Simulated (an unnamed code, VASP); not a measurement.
# CdS: VASP beside the unnamed code

One calculation is typed for both programs; each brings its own data sets. How far apart do they land? Of the first pair: The cell is taken from a series of runs on this material, whose earlier steps may have relaxed, scaled, displaced or heated it; both programs get it as it stands.

Calculated with the unnamed code; plane waves, with VASP 6.6.1 beside it; PBEsol.

## (1) The structure

It takes space group P6_3mc (No. 186, hexagonal). Conventional cell: a = 4.136 Å, b = 4.136 Å, c = 6.710 Å, α = 90.00°, β = 90.00°, γ = 120.00°. Nearest to Cd lie 4 S at 2.53 Å. Nearest to S lie 4 Cd at 2.53 Å. Farther neighbours and most contacts between anions are not listed.

Structure file:

```cif
data_structure
_symmetry_space_group_name_H-M 'P 1'
_symmetry_Int_Tables_number 1
_cell_length_a 4.1360
_cell_length_b 4.1360
_cell_length_c 6.7100
_cell_angle_alpha 90.000
_cell_angle_beta 90.000
_cell_angle_gamma 120.000
_cell_volume 99.41
loop_
_atom_site_label
_atom_site_type_symbol
_atom_site_fract_x
_atom_site_fract_y
_atom_site_fract_z
_atom_site_occupancy
Cd1 Cd 0.33333 0.66667 0.00000 1
Cd2 Cd 0.66667 0.33333 0.50000 1
S3 S 0.66667 0.33333 0.12335 1
S4 S 0.33333 0.66667 0.62335 1
```

## (2) VASP: relaxation of cell and atoms, PBEsol

The relaxed volume is the usual yardstick between codes: in a stiff, nearly cubic crystal its relative difference is about their pressure difference at one cell divided by the bulk modulus.

Lines of VASP's logs that name or quote its potential files are left out.

INCAR

```
SYSTEM = CdS
PREC = Accurate
ENCUT = 500
EDIFF = 1E-07
NELM = 120
ISMEAR = -1
SIGMA = 0.02
LREAL = .FALSE.
ALGO = Normal
GGA = PS
NBANDS = 24
LORBIT = 11
LWAVE = .FALSE.
LCHARG = .FALSE.
ISIF = 3
IBRION = 2
NSW = 80
EDIFFG = -0.005
LASPH = .TRUE.
GGA_COMPAT = .FALSE.
NELMIN = 4
EFERMI = MIDGAP
KPAR = 2
```

POSCAR

```
CdS
1.0
    4.1360000000      0.0000000000      0.0000000000
   -2.0680000000      3.5818810700      0.0000000000
    0.0000000000      0.0000000000      6.7100000000
Cd S
2 2
Direct
    0.3333333300      0.6666666700      0.0000000000
    0.6666666700      0.3333333300      0.5000000000
    0.6666666700      0.3333333300      0.1233530400
    0.3333333300      0.6666666700      0.6233530400
```

KPOINTS

```
Automatic mesh
0
Gamma
8 8 4
0 0 0
```

Potentials, in the order of the species: Cd and S (PBE family, release 64).

On the command line:

```sh
$ mpirun -np 2 vasp_std
```

Numbers of over 12 decimals in the logs are rounded to 6 here.

What it wrote:

```text
[banner, memory and clock lines left out]
running    2 mpi-ranks, on    1 nodes
 distrk:  each k-point on    1 cores,    2 groups
 distr:  one band on    1 cores,    1 groups

 POSCAR found type information on POSCAR CdS
 POSCAR found :  2 types and       4 ions
|                                                                             |
|               ----> ADVICE to this user running VASP <----                  |
|                                                                             |
|     You enforced a specific xc type in the INCAR file but a different       |
|     [... a line on the potential file left out ...]
|     I HOPE YOU KNOW WHAT YOU ARE DOING!                                     |
|                                                                             |

 LDA part: xc-table for (Slater+PW92), standard interpolation
 POSCAR, INCAR and KPOINTS ok, starting setup
 FFT: planning ... GRIDC
 FFT: planning ... GRID_SOFT
 FFT: planning ... GRID
 WAVECAR not read
 entering main loop
       N       E                     dE             d eps       ncg     rms          rms(c)
DAV:   1     0.241495195725E+03    0.24150E+03   -0.17287E+04  1440   0.133E+03
DAV:   2    -0.187485680413E+01   -0.24337E+03   -0.23651E+03  1632   0.334E+02
DAV:   3    -0.145043214120E+02   -0.12629E+02   -0.12585E+02  1760   0.768E+01
DAV:   4    -0.146267138635E+02   -0.12239E+00   -0.12235E+00  1688   0.747E+00
DAV:   5    -0.146287770099E+02   -0.20631E-02   -0.20630E-02  1816   0.937E-01    0.110E+01
DAV:   6    -0.136616841430E+02    0.96709E+00   -0.21020E+00  1912   0.163E+01    0.863E+00
DAV:   7    -0.136420287801E+02    0.19655E-01   -0.72629E-01  1632   0.483E+00    0.380E+00
DAV:   8    -0.136348653547E+02    0.71634E-02   -0.10798E-01  1696   0.343E+00    0.517E-01
DAV:   9    -0.136329704131E+02    0.18949E-02   -0.18909E-02  1808   0.178E+00    0.150E-01
DAV:  10    -0.136329562716E+02    0.14141E-04   -0.13243E-03  1776   0.394E-01    0.917E-02
DAV:  11    -0.136329788478E+02   -0.22576E-04   -0.11179E-04  1792   0.685E-02    0.910E-02
DAV:  12    -0.136330084721E+02   -0.29624E-04   -0.42296E-05  1720   0.400E-02    0.478E-02
DAV:  13    -0.136330474449E+02   -0.38973E-04   -0.45217E-05  1536   0.446E-02    0.355E-02
DAV:  14    -0.136330461438E+02    0.13011E-05   -0.29068E-06  1824   0.222E-02    0.274E-02
DAV:  15    -0.136330439133E+02    0.22305E-05   -0.67830E-06  1624   0.117E-02    0.272E-03
DAV:  16    -0.136330439231E+02   -0.98185E-08   -0.22506E-07  1736   0.313E-03
   1 F= -.13633044E+02 E0= -.13633044E+02  d E =-.136330E+02
 curvature:   0.00 expect dE= 0.000E+00 dE for cont linesearch  0.000E+00
 trial: gam= 0.00000 g(F)=  0.649E-04 g(S)=  0.274E-03 ort = 0.000E+00 (trialstep = 0.100E+01)
 search vector abs. value=  0.339E-03
 bond charge predicted
       N       E                     dE             d eps       ncg     rms          rms(c)
DAV:   1    -0.136341381826E+02   -0.10943E-02   -0.64670E-02  1472   0.176E+00    0.225E-01
DAV:   2    -0.136334742904E+02    0.66389E-03   -0.22207E-03  1688   0.454E-01    0.924E-02
DAV:   3    -0.136332479673E+02    0.22632E-03   -0.29156E-04  1728   0.134E-01    0.551E-02
DAV:   4    -0.136331943671E+02    0.53600E-04   -0.98192E-05  1696   0.760E-02    0.140E-02
DAV:   5    -0.136331926858E+02    0.16813E-05   -0.11541E-05  1656   0.317E-02    0.970E-03
DAV:   6    -0.136331923481E+02    0.33770E-06   -0.10619E-06  1752   0.770E-03    0.459E-03
DAV:   7    -0.136331923398E+02    0.83378E-08   -0.16984E-07   968   0.457E-03
   2 F= -.13633192E+02 E0= -.13633192E+02  d E =-.148417E-03
 trial-energy change:   -0.000148  1 .order   -0.000150   -0.000339    0.000038
 step:   0.8968(harm=  0.8998)  dis= 0.00079  next Energy=   -13.633194 (dE=-0.150E-03)
 bond charge predicted
       N       E                     dE             d eps       ncg     rms          rms(c)
DAV:   1    -0.136332042328E+02   -0.11885E-04   -0.68816E-04  1472   0.181E-01    0.232E-02
DAV:   2    -0.136331968908E+02    0.73420E-05   -0.23538E-05  1712   0.465E-02    0.943E-03
DAV:   3    -0.136331945664E+02    0.23245E-05   -0.31086E-06  1728   0.138E-02    0.560E-03
DAV:   4    -0.136331942535E+02    0.31287E-06   -0.10260E-06  1704   0.777E-03    0.146E-03
DAV:   5    -0.136331942858E+02   -0.32341E-07   -0.11239E-07   808   0.323E-03
   3 F= -.13633194E+02 E0= -.13633194E+02  d E =-.150363E-03
 curvature:  -0.45 expect dE=-0.277E-05 dE for cont linesearch -0.525E-09
 trial: gam= 0.02005 g(F)=  0.315E-05 g(S)=  0.301E-05 ort =-0.629E-06 (trialstep = 0.979E+00)
 search vector abs. value=  0.627E-05
 reached required accuracy - stopping structural energy minimisation
```

From OUTCAR (step 2):

```text
ion  position               nearest neighbor table
   1  0.333  0.667  0.000-   3 2.53   3 2.53   4 2.53   3 2.53
   2  0.667  0.333  0.500-   4 2.53   4 2.53   3 2.53   4 2.53
   3  0.667  0.333  0.123-   1 2.53   1 2.53   2 2.53   1 2.53
   4  0.333  0.667  0.623-   2 2.53   2 2.53   1 2.53   2 2.53

  LATTYP: Found a hexagonal cell.
 ALAT       =     4.1360000000
 C/A-ratio  =     1.6223404255

 Subroutine GETGRP returns: Found 12 space group operations
 (whereof  6 operations were pure point group operations)

The static configuration has the point symmetry C_3v.
 The point group associated with its full space group is C_6v.

 Found     30 irreducible k-points:

   k-points           NKPTS =     30   k-points in BZ     NKDIM =     30   number of bands    NBANDS=     24

   dimension x,y,z NGX =    30 NGY =   30 NGZ =   50
   dimension x,y,z NGXF=    60 NGYF=   60 NGZF=  100

   ENCUT  =  500.0 eV  36.75 Ry    6.06 a.u.   7.54  7.54 12.23*2*pi/ulx,y,z

   NELECT =      36.0000    total number of electrons

 k-points in reciprocal lattice and weights: Automatic mesh
   0.00000000  0.00000000  0.00000000       0.004
   0.12500000  0.00000000  0.00000000       0.023
   0.25000000  0.00000000  0.00000000       0.023
   0.37500000  0.00000000  0.00000000       0.023
   0.50000000  0.00000000  0.00000000       0.012
   0.12500000  0.12500000  0.00000000       0.023
   0.25000000  0.12500000  0.00000000       0.047
   0.37500000  0.12500000  0.00000000       0.047
   0.25000000  0.25000000  0.00000000       0.023
[...]
0.25000000  0.25000000  0.50000000       0.023
   0.37500000  0.25000000  0.50000000       0.023

 average (electrostatic) potential at core
       1 -39.1951       2 -39.1951       3 -89.3145       4 -89.3145

 E-fermi :   1.7299

 k-point     1 :       0.0000    0.0000    0.0000
  band No.  band energies     occupation
    ...
     14       0.4164      2.00000
     15       0.4164      2.00000
     16       1.1446      2.00000
     17       1.1877      2.00000
     18       1.1877      2.00000
     19       2.2721      0.00000
     20       3.8552      0.00000
     21       7.5632      0.00000
     22       7.5632      0.00000
     23       7.8795      0.00000
    ...

 k-point     2 :       0.1250    0.0000    0.0000
  band No.  band energies     occupation
    ...
     14      -0.2161      2.00000
     15       0.2208      2.00000
     16       0.3334      2.00000
     17       1.0298      2.00000
     18       1.0748      2.00000
     19       3.0924      0.00000
     20       4.4473      0.00000
     21       7.0556      0.00000
     22       7.8004      0.00000
     23       8.0441      0.00000
    ...

 k-point     3 :       0.2500    0.0000    0.0000
  band No.  band energies     occupation
    ...
     14      -1.3107      2.00000
     15      -0.7996      2.00000
     16      -0.2008      2.00000
     17       0.6814      2.00000
     18       0.7985      2.00000
     19       4.0837      0.00000
     20       5.0932      0.00000
     21       6.5902      0.00000
     22       7.4843      0.00000
     23       8.1543      0.00000
    ...

  Total       -0.0110674     -0.0110674      0.0021472      0.0000000      0.0000000      0.0000000
  in kB       -0.1782507     -0.1782507      0.0345831      0.0000000      0.0000000      0.0000000
  external PRESSURE =      -0.1073061 kB  Pullay stress =       0.0000000 kB

  energy-cutoff  :      500.00
  volume of cell :       99.48
      direct lattice vectors                 reciprocal lattice vectors
     4.134320384  0.000000000 -0.000000000     0.241877723  0.139648168 -0.000000000
    -2.067160192  3.580426480  0.000000000    -0.000000000  0.279296337 -0.000000000
     0.000000000  0.000000000  6.720230354     0.000000000 -0.000000000  0.148804423

 POSITION                                       TOTAL-FORCE (eV/Angst)
 -----------------------------------------------------------------------------------
     -0.00000      2.38695      0.00080         0.000000     -0.000000     -0.004040
      2.06716      1.19348      3.36091        -0.000000      0.000000     -0.004040
      2.06716      1.19348      0.82817        -0.000000      0.000000      0.004040
     -0.00000      2.38695      4.18828        -0.000000     -0.000000      0.004040
 -----------------------------------------------------------------------------------
    total drift:                               -0.000015      0.000009     -0.000029

  FREE ENERGIE OF THE ION-ELECTRON SYSTEM (eV)
  ---------------------------------------------------
  free  energy   TOTEN  =       -13.6331942858 eV

  energy  without entropy=      -13.6331942858  energy(sigma->0) =      -13.63319429

 reached required accuracy - stopping structural energy minimisation

 total charge
# of ion       s       p       d       tot
------------------------------------------
    1        0.429   0.329   9.560  10.319
    2        0.429   0.329   9.560  10.319
    3        1.318   2.375   0.000   3.693
    4        1.318   2.375   0.000   3.693
--------------------------------------------------
tot          3.495   5.409  19.120  28.024

[... 3 further parts left out ...]
```

## (3) the unnamed code: relaxation of cell and atoms, PBEsol

The unnamed code runs on its PAW soft_1 files.

The same cell, functional, mesh and smearing now go to the unnamed code.

input.yaml

```yaml
crystal:
  lattice:
    - [4.136, 0.0, 0.0]
    - [-2.068, 3.58188107, 0.0]
    - [0.0, 0.0, 6.71]
  atoms:
    - { symbol: Cd, position: [0.33333333, 0.66666667, 0.0] }
    - { symbol: Cd, position: [0.66666667, 0.33333333, 0.5] }
    - { symbol: S, position: [0.66666667, 0.33333333, 0.12335304] }
    - { symbol: S, position: [0.33333333, 0.66666667, 0.62335304] }
kpoints:
  mp_grid: { grid: [8, 8, 4] }
scf:
  occupations: { method: fermi_dirac, width: 0.02 }
hamiltonian:
  xc: pbesol
  pseudopotentials: { kind: paw, paw: { folder: soft_1 }, xc_functional: pbe }
basis:
  ecutwfc: 600
output:
  forces: true
  stress: true
relax:
  f_tol: 0.005
  max_steps: 70
  cell: { stress_tol: 0.02, p_target: 0 }
```

On the command line:

```sh
$ dft run input.yaml --threads 4 --pin off --max-ram 10240MiB --backend cpu --events-out ev --progress --plain --runs-dir out
```

What it wrote:

```text
Engine: dft, aarch64-unknown-linux-gnu
Pseudopotentials: kind: paw
Pseudopotential: Cd, paw, valence charge 20, recommended cutoff 420 eV (normal), soft_1/Cd.paw
Pseudopotential: S, paw, valence charge 6, recommended cutoff 420 eV (normal), soft_1/S.paw
Functional definition: PBEsol
  exchange = pbesol_x
  correlation = pbesol_c
Crystal: 4 atoms, lattice volume = 99.406 Å³
Basis set: ecut = 600 eV, 3357 PW (Γ), exchange–correlation on 72×72×108 points (8 copies of the dense FFT grid, shifted against one another)
Bands: 32, of which v1, the nominal top of the filled ones, is band 26 counted from 1 (25 counted from 0)
Symmetry: 12 space group operations
Space group: P63mc (ITA 186), of the structure as read, at distance tolerance 4.6e-5 Å
k-points: 30 of 256 (time reversal used)
Non-local potential: Cd, projectors of the file, l = 0: 3, l = 1: 2, l = 2: 2, l = 3: 1
Non-local potential: S, projectors of the file, l = 0: 2, l = 1: 2, l = 2: 1
PAW form: soft (Blöchl's): semilocal exchange-correlation on the pseudo side does not see the compensation charge
PAW frozen core: Cd, regenerated for the run's functional, and the local potential with it (the file was generated under x = pbe(κ = 0.804, μ = 0.219515), c = pbe(β = 0.066725))
PAW frozen core: S, regenerated for the run's functional, and the local potential with it (the file was generated under x = pbe(κ = 0.804, μ = 0.219515), c = pbe(β = 0.066725))
PAW one-centre angular grid: Cd, 590 points (default); XC on 64 Gauss nodes
PAW one-centre angular grid: S, 110 points (default); XC on 64 Gauss nodes
Initial density: superposition of atomic densities (chi_scale 0.1, normalization cell, long waves kept (reshape's long-wave potential 0.00 eV rms))
Initial wavefunctions: pseudopotential atomic-orbital guess
Functional: x = pbesol(κ = 0.804, μ = 0.123457), c = pbesol(β = 0.046)
SCF iter   1: F=—  HF=-18140.697467 eV  |F-HF|=—  |Δ(HF+E_count)|=         —  Δρ=2.54e-2  dr2=5.00e-1  ethr=3.10e-3  ⟨swp⟩=7.3  Hψ=4315  notcnv=0
preconditioner: auto → Resta (q_TF=auto, 2.449 Å⁻¹)  ε∞=4.6  [insulator: Δε(μ)=1.266 eV  Ē_g=11.756 eV  σ=0.020 eV  W_gap=1.00  n_scr=22 (ndim 8)  ℏωp=22.3 eV  f_vac=0.073  D(μ)=0.00/eV (n_scr^D=0)  ε∞_Penn≈4.6]
SCF iter   2: F=—  HF=-18140.598904 eV  |F-HF|=—  |Δ(HF+E_count)|=   9.86e-2  Δρ=1.29e-2  dr2=1.29e-1  ethr=9.61e-4  ⟨swp⟩=2.9  Hψ=1763  notcnv=0  defer=51
SCF iter   3: F=—  HF=-18140.586286 eV  |F-HF|=—  |Δ(HF+E_count)|=   1.26e-2  Δρ=4.13e-3  dr2=1.54e-2  ethr=2.49e-4  ⟨swp⟩=2.1  Hψ=1206  notcnv=0  defer=51
SCF iter   4: F=—  HF=-18140.586058 eV  |F-HF|=—  |Δ(HF+E_count)|=   2.28e-4  Δρ=8.75e-4  dr2=9.56e-4  ethr=2.96e-5  ⟨swp⟩=2.1  Hψ=1516  notcnv=0  defer=51
SCF iter   5: F=—  HF=-18140.586968 eV  |F-HF|=—  |Δ(HF+E_count)|=   9.10e-4  Δρ=3.49e-4  dr2=1.79e-4  ethr=1.84e-6  ⟨swp⟩=2.7  Hψ=1469  notcnv=0  defer=51
SCF iter   6: F=—  HF=-18140.587269 eV  |F-HF|=—  |Δ(HF+E_count)|=   3.01e-4  Δρ=7.46e-5  dr2=5.64e-6  ethr=3.44e-7  ⟨swp⟩=2.0  Hψ=1514  notcnv=0  defer=51
SCF iter   7: F=—  HF=-18140.587307 eV  |F-HF|=—  |Δ(HF+E_count)|=   3.83e-5  Δρ=1.23e-5  dr2=2.23e-7  ethr=1.08e-8  ⟨swp⟩=2.0  Hψ=1472  notcnv=0  defer=51
SCF iter   8: F=-18140.587308 eV  HF=-18140.587308 eV  |F-HF|=2.24e-8  |Δ(HF+E_count)|=   5.04e-7  Δρ=3.26e-6  dr2=1.50e-8  ethr=1.92e-10  ⟨swp⟩=5.2  Hψ=3382  notcnv=0
SCF 1 converged in 8 iterations: F = -18140.587308 eV  dr2 = 1.50e-8
  greatest PAW one-centre occupation: 1.000 electrons in one spin orbital (limit 2), on the Cd atom at site 1 (counted from 0), in its partial waves of l = 0
relax step   1: F+E_penalty+E_count = -18140.58730797 eV  Δ(F+E_penalty+E_count) = +0.000e0 eV  max|allowed force component| = 1.848e-2 eV/Å  Δτ_max = 0.0000 Å  P = -0.344 GPa  Ω = 99.406 Å³  (8 SCF iters, dr2 threshold 1.00e-7 eV, accepted)
[...]
relax step   2: F+E_penalty+E_count = -18140.58807539 eV  Δ(F+E_penalty+E_count) = -7.674e-4 eV  max|allowed force component| = 4.418e-3 eV/Å  Δτ_max = 0.0003 Å  P = +0.007 GPa  Ω = 98.831 Å³  energy of the carried Pulay correction = +1.310e-5 eV  (4 SCF iters, dr2 threshold 4.00e-7 eV, accepted)
[...]
relax step   3: F+E_penalty+E_count = -18140.58808323 eV  Δ(F+E_penalty+E_count) = -7.838e-6 eV  max|allowed force component| = 8.349e-4 eV/Å  Δτ_max = 0.0001 Å  P = +0.002 GPa  Ω = 98.839 Å³  energy of the carried Pulay correction = +1.292e-5 eV  (4 SCF iters, dr2 threshold 6.18e-9 eV, accepted)
[...]
relax step   4: F+E_penalty+E_count = -18140.58807052 eV  Δ(F+E_penalty+E_count) = +1.271e-5 eV  max|allowed force component| = 8.303e-4 eV/Å  Δτ_max = 0.0000 Å  P = +0.002 GPa  Ω = 98.839 Å³  stress off target by 7.78e-3 GPa  SCF on the basis re-selected at this cell (its energy is not comparable with the rows above)  (7 SCF iters)
basis re-selected at this cell: Δ(F+E_penalty+E_count) = +1.271e-5 eV, ΔP = -0.000 GPa vs the last step (what re-selecting the basis moved, of the pressure what is left beyond the Pulay correction that the steps carried, after the strain that the cell walked since its last selection, with what the two solves' SCF thresholds leave and, on support functions, any second-order correction that the steps lacked; it is no m [...]
SCF converged after 7 iterations
Free energy (F): -18140.588071 eV
Harris-Foulkes:  -18140.588071 eV  (|F-HF|=3.64e-12)
Internal energy: -18140.588071 eV  (E = F + TS)
E sigma→0 (E₀):  -18140.588071 eV
Fermi energy:    7.409898 eV
--- Per-component energies (eV) ---
  E_band       = -1015.680587
  E_kinetic    = 1091.857513
  E_local      = -8077.575967  (includes V_loc(G=0)·N_el)
  E_nonlocal   = 315.436195
  E_hartree    = 3671.281634
  E_xc         = -486.882381
  E_vxc        = -556.339797  (∫ρ·V_xc dr)
  E_paw        = -9243.392938  (= ΣΔE_a)
  E_vpaw       = -1131.621520  (= ΣTr[D̂ρ^β])
  E_aug_tail   = -0.000140  (compensation charges beyond the density's cutoff)
  E_ewald      = -5412.119807
  E_core_change = 0.807820  (= ΣΔE_core)
  E_smearing   = -0.000000  (= −TS)
  E_closure    = 0.000000  (closes the sum)
  Σ components = -18140.588071   (vs F -18140.588071, Δ=0.00e0)
--- Forces (eV/Å), atoms counted from 1 ---
  atom   1  Cd     0.00000000     0.00000000     0.00083021
  atom   2  Cd     0.00000000    -0.00000000     0.00083021
  atom   3  S      0.00000000    -0.00000000    -0.00083031
  atom   4  S      0.00000000     0.00000000    -0.00083031
  max |Σ_I F_I| component: 1.95e-7 eV/Å
--- Stress (GPa, compression-positive) ---
       -0.001368       0.000000      -0.000000
        0.000000      -0.001368       0.000000
       -0.000000       0.000000       0.007783
  P = ⅓ Tr σ = 0.0017 GPa (0.017 kbar)
--- Relaxed structure (3 steps of the walk, 3 accepted, 1 SCFs on fresh bases) ---
  F+E_penalty+E_count = -18140.58807052 eV   max|allowed force component| = 8.303e-4 eV/Å   (the final SCF, on the basis selected at the relaxed cell)
  cell:  # Å, volume = 98.8389 Å³
    - [4.124246, 2.174926110843565e-19, 2.200279645028356e-19]
    - [-2.062123, 3.571702, -1.1001398225141793e-19]
    - [3.5696026156306437e-19, 0, 6.709778]
  atoms:
    - { symbol: Cd, position: [0.333333, 0.666667, -5.357747766146512e-5] }
    - { symbol: Cd, position: [0.666667, 0.333333, 0.499946] }
    - { symbol: S, position: [0.666667, 0.333333, 0.123407] }
    - { symbol: S, position: [0.333333, 0.666667, 0.623407] }
```

Wall time 11 s (4 threads of Arm Neoverse V1, shared host); peak memory 0.45 GiB.

Reading the cycles: dr2 is the Hartree energy of the density residual (eV), the measure of convergence; HF is the Harris–Foulkes estimate of the energy, which meets the free energy F at convergence.

## (4) Differences

Known differences besides the potentials themselves: the data sets hold 52 valence electrons in the unnamed code (on its PAW soft_1 files) and 36 in VASP; the cutoff is 600 eV in the unnamed code and 500 eV in VASP; the unnamed code makes its cores anew for this functional, VASP keeps those of its PBE data sets; the unnamed code adds a Pulay correction to the stress that steers its cell, VASP none. Total energies have different zeros and are not compared.

Compared:

```tsv
quantity	unnamed code	VASP	difference
volume (Å³)	98.84	99.48	-0.64 %
edge a after relaxation, in the typed setting (Å)	4.124	4.134	-0.24 %
edge c after relaxation, in the typed setting (Å)	6.710	6.720	-0.15 %
```

[end of part 1 of 2]

[Lines on the potential files, build, host, timing and source positions are cut from VASP's logs without a mark.]

[Logs are printed without paths, hosts, clocks, repeated set-up lines and the standing remarks that a program may print on its own settings, such as how far it seeks lower states.]

[Hosts, paths, dates, database ids (printed as entryN), source tags and the programs' standing remarks are cut or masked in the printed files.]

[VASP runs that did not converge can be left out without a line of their own.]
